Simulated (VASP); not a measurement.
Output of a VASP run:

OSZICAR:
```
       N       E                     dE             d eps       ncg     rms          rms(c)
DAV:   1    -0.421321059177E+00   -0.42132E+00   -0.51573E+03  6128   0.996E+02
DAV:   2    -0.187004729073E+02   -0.18279E+02   -0.17534E+02  9072   0.111E+02
DAV:   3    -0.188146912746E+02   -0.11422E+00   -0.11422E+00  6392   0.114E+01
DAV:   4    -0.188148349439E+02   -0.14367E-03   -0.14367E-03  8504   0.435E-01
DAV:   5    -0.188148349979E+02   -0.54053E-07   -0.54053E-07  6184   0.540E-03    0.574E+00
DAV:   6    -0.182980332560E+02    0.51680E+00   -0.39564E-01  6048   0.507E+00    0.345E+00
DAV:   7    -0.181243660280E+02    0.17367E+00   -0.43410E-01  6984   0.542E+00    0.807E-01
DAV:   8    -0.181256700187E+02   -0.13040E-02   -0.18552E-03  6008   0.505E-01    0.475E-02
DAV:   9    -0.181256832576E+02   -0.13239E-04   -0.13018E-04  8656   0.102E-01    0.277E-02
DAV:  10    -0.181256960989E+02   -0.12841E-04   -0.13226E-05  6128   0.429E-02    0.648E-03
DAV:  11    -0.181256959402E+02    0.15878E-06   -0.48108E-08  3968   0.253E-03
   1 F= -.18125696E+02 E0= -.18125696E+02  d E =-.508463E-18
```

**OUTCAR**
```
------------------------ aborting loop because EDIFF is reached ----------------------------------------
  FORCE on cell =-STRESS in cart. coord.  units (eV):
  Direction    XX          YY          ZZ          XY          YZ          ZX
  --------------------------------------------------------------------------------------
  Total        1.3238066      0.6422008      1.0342088      0.0000000     -0.2192905      0.0000000
  in kB      191.5441794     92.9212905    149.6417031      0.0000000    -31.7295740      0.0000000
  external PRESSURE =     144.7023910 kB  Pullay stress =       0.0000000 kB
  volume of cell :       11.07
      direct lattice vectors                 reciprocal lattice vectors
     0.000000000  1.779100000  1.768678000    -0.284173093  0.281040976  0.282697020
     1.759491000  0.000000000  1.768678000     0.284173093 -0.281040976  0.282697020
     1.759491000  1.779100000  0.000000000     0.284173093  0.281040976 -0.282697020
 POSITION                                       TOTAL-FORCE (eV/Angst)
 -----------------------------------------------------------------------------------
      0.00000      0.00000      0.00000         1.844793      0.000000     -0.000000
      0.92698      0.88955      0.88434        -1.844793      0.000000      0.000000
 -----------------------------------------------------------------------------------
    total drift:                               -0.000001      0.000001      0.000001
  FREE ENERGIE OF THE ION-ELECTRON SYSTEM (eV)
  ---------------------------------------------------
  free  energy   TOTEN  =       -18.1256959402 eV

  energy  without entropy=      -18.1256959402  energy(sigma->0) =      -18.12569594
```
(Selected blocks of OUTCAR.)

File POSCAR:
```
C
1
    0.0000000000     1.7791000000     1.7686780000
    1.7594910000     0.0000000000     1.7686780000
    1.7594910000     1.7791000000     0.0000000000
C
2
Direct
  0.0000000000   0.0000000000   0.0000000000
  0.2365770000   0.2634230000   0.2634230000
```

Reconstruct the remaining input files.

This is not unique; one that fits is the input of the run itself, PBE GGA, plane waves, VASP's PBE PAW potentials (set 64).

File KPOINTS:
```
Regular mesh
0
gamma
11 11 11
```

**INCAR**
```
# general
SYSTEM = C
PREC   = Accurate
ENCUT  = 520
LREAL  = .False.   # projection in real space or not
LASPH  = .True.   # aspherical one-centre terms

# electronic loop
EDIFF  = 1E-6
NELM   = 100
ALGO   = Normal   # blocked Davidson

# smearing
ISMEAR = 0   # Gaussian
SIGMA  = 0.05   # width (eV)

# functional
GGA    = PE   # PBE

# ions
ISIF   = 2

# output
LWAVE  = .False.
LCHARG = .False.
```

POTCAR, in this order: C (PBE.64 set). Program: vasp_std.

The compound is C in the diamond structure. The cell was not relaxed at this level, atoms are displaced from their ideal sites.
